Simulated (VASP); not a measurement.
Level of theory: PBE GGA, VASP's PBE PAW potentials (set 64) (plane waves; VASP 6.6.1).

VASP ran on this input.

### INCAR
```
# general
SYSTEM   =  HfS2
PREC     =  Accurate
ENCUT    =  150
LREAL    =  .FALSE.
LASPH    =  .TRUE.

# electronic loop
EDIFF    =  1E-6
NELM     =  100
ALGO     =  Normal
LMAXMIX  =  6

# smearing
ISMEAR   =  1
SIGMA    =  0.272

# functional
GGA      =  PE

# ions
ISIF     =  2

# output
LWAVE    =  .FALSE.
LCHARG   =  .FALSE.
```

### KPOINTS
```
Automatic mesh
0
Gamma
2 2 2
0.5 0.5 0.5
```

File POSCAR:
```
HfS2
6.0192270
  0.6010442869   0.0000000000   0.0000000000
 -0.3005221435   0.5205196614   0.0000000000
  0.0000000000   0.0000000000   1.0000000000
Hf S
1 2
direct
  0.0000000000   0.0000000000   0.0000000000
  0.6666670000   0.3333330000   0.7639500000
  0.3333330000   0.6666670000   0.2360500000
```

POTCAR, in this order: Hf_pv S (PBE.64 set). Program: vasp_std.

Output of the run:

### OSZICAR
```
       N       E                     dE             d eps       ncg     rms          rms(c)
DAV:   1     0.269891179577E+02    0.26989E+02   -0.60344E+03   106   0.481E+02
DAV:   2    -0.233662692673E+02   -0.50355E+02   -0.50083E+02   125   0.141E+02
DAV:   3    -0.248311077905E+02   -0.14648E+01   -0.14633E+01   125   0.244E+01
DAV:   4    -0.248419613240E+02   -0.10854E-01   -0.10852E-01   111   0.228E+00
DAV:   5    -0.248421310250E+02   -0.16970E-03   -0.16969E-03   125   0.250E-01    0.476E+01
DAV:   6    -0.232541265827E+02    0.15880E+01   -0.41943E+00    97   0.110E+01    0.326E+01
DAV:   7    -0.231433179418E+02    0.11081E+00   -0.17498E+00   111   0.846E+00    0.360E+00
DAV:   8    -0.230913843703E+02    0.51934E-01   -0.28731E-01    90   0.310E+00    0.229E+00
DAV:   9    -0.230906569390E+02    0.72743E-03   -0.15863E-02   134   0.810E-01    0.577E-01
DAV:  10    -0.230904815098E+02    0.17543E-03   -0.26778E-03   118   0.262E-01    0.372E-01
DAV:  11    -0.230904976249E+02   -0.16115E-04   -0.52983E-04   127   0.128E-01    0.808E-02
DAV:  12    -0.230904994121E+02   -0.17872E-05   -0.31602E-05   125   0.321E-02    0.811E-02
DAV:  13    -0.230905002491E+02   -0.83696E-06   -0.65746E-06    97   0.154E-02
   1 F= -.23090500E+02 E0= -.23091985E+02  d E =0.445476E-02
```

### OUTCAR
```
------------------------ aborting loop because EDIFF is reached ----------------------------------------
  FORCE on cell =-STRESS in cart. coord.  units (eV):
  Direction    XX          YY          ZZ          XY          YZ          ZX
  --------------------------------------------------------------------------------------
  Total       -8.6426082     -8.6426095     -7.7085162      0.0000000      0.0000000      0.0000000
  in kB     -202.9502677   -202.9502990   -181.0154280      0.0000000      0.0000000      0.0000000
  external PRESSURE =    -195.6386649 kB  Pullay stress =       0.0000000 kB
  volume of cell :       68.23
      direct lattice vectors                 reciprocal lattice vectors
     3.617822000  0.000000000  0.000000000     0.276409398  0.159585028  0.000000000
    -1.808911000  3.133126000  0.000000000     0.000000000  0.319170056  0.000000000
     0.000000000  0.000000000  6.019227000     0.000000000  0.000000000  0.166134289
  FREE ENERGIE OF THE ION-ELECTRON SYSTEM (eV)
  ---------------------------------------------------
  free  energy   TOTEN  =       -23.0905002491 eV

  energy  without entropy=      -23.0949550085  energy(sigma->0) =      -23.09198517
```
(Selected blocks of OUTCAR.)

At this cut-off the stress carries a Pulay error, which pulls relaxed volumes low.

The structure comes from a computed database's HfS2 entry; how it stands against other phases isn't given here. The cell was not relaxed at this level. The k-mesh is coarse (spacing up to 1.00 per Å, 2π included), so the numbers may not be converged in it. The run is one of a series of settings (ENCUT = 150, ISMEAR = 1, SIGMA = 0.272, KPOINTS 2×2×2 Γ-centred mesh shifted by (0.5, 0.5, 0.5) against the base run), some of them coarse on purpose.
